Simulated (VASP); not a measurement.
Level of theory: PBEsol GGA, VASP's PBE PAW potentials (set 64) (plane waves; VASP).

Input for VASP

POSCAR:
```
HfGe2
1
    1.8930500000    -7.4878400000     0.0000000000
    1.8930500000     7.4878400000     0.0000000000
    0.0000000000     0.0000000000     3.7528000000
Hf Ge
2 4
Direct
  0.1061300000   0.8938700000   0.2500000000
  0.8938700000   0.1061300000   0.7500000000
  0.4404200000   0.5595800000   0.2500000000
  0.5595800000   0.4404200000   0.7500000000
  0.2501500000   0.7498500000   0.7500000000
  0.7498500000   0.2501500000   0.2500000000
```

INCAR:
```
LMAXMIX  =  6
ISIF  =  3
EDIFF  =  1E-6
ALGO  =  Normal
SIGMA  =  0.1   # width (eV)
LASPH  =  .TRUE.   # aspherical one-centre terms
LWAVE  =  .FALSE.
IBRION  =  2   # conjugate gradients
NSW  =  50
NELM  =  100
GGA  =  PS
EDIFFG  =  -0.01   # ionic stop
ISMEAR  =  -1   # Fermi-Dirac
LREAL  =  .FALSE.   # projection in real space or not
SYSTEM  =  HfGe2
LCHARG  =  .FALSE.
PREC  =  Accurate
ENCUT  =  300
```

KPOINTS:
```
K-points
0
G
 4 4 4
```

POTCAR, in this order: Hf_pv Ge_d (PBE.64 set). Program: vasp_std.

At this cut-off the stress carries a Pulay error, which pulls relaxed volumes low. Energy and stress use the plane-wave basis of the starting cell. Unless said otherwise, spin-orbit coupling is left out, though it shifts the bands of the heavy elements here.

### Question
Predict the energy per atom (σ→0), volume per atom, band gap (on the k-mesh).

### Answer

The energy per atom (σ→0) comes out as -7.350 eV/atom, the band gap (on the k-mesh) is none (metal, semimetal or under 0.01 eV) and the volume per atom comes out as 17.23 Å³/atom.

**OSZICAR**
```
...
  16 F= -.44141954E+02 E0= -.44102673E+02  d E =-.181334E-04
       N       E                     dE             d eps       ncg     rms          rms(c)
DAV:   1    -0.441419790440E+02   -0.24238E-04   -0.14571E-03  2775   0.284E-01    0.448E-02
DAV:   2    -0.441419635563E+02    0.15488E-04   -0.44425E-05  2437   0.709E-02    0.171E-02
DAV:   3    -0.441419579185E+02    0.56378E-05   -0.71761E-06  2422   0.249E-02    0.631E-03
DAV:   4    -0.441419566889E+02    0.12296E-05   -0.10466E-06  1095   0.793E-03    0.331E-03
DAV:   5    -0.441419564082E+02    0.28069E-06   -0.44130E-07   960   0.631E-03
  17 F= -.44141956E+02 E0= -.44102656E+02  d E =-.203714E-04
```

The structure comes from a computed database's HfGe2 entry; how it stands against other phases isn't given here. This run relaxes it. Symmetry was kept, so distortions that lower it aren't found. The k-mesh is coarse (spacing up to 0.43 per Å, 2π included), so the numbers may not be converged in it. The run is one of a series of settings (EDIFFG = -0.01, IBRION = 2, ISIF = 3, NSW = 50 against the base run), some of them coarse on purpose.
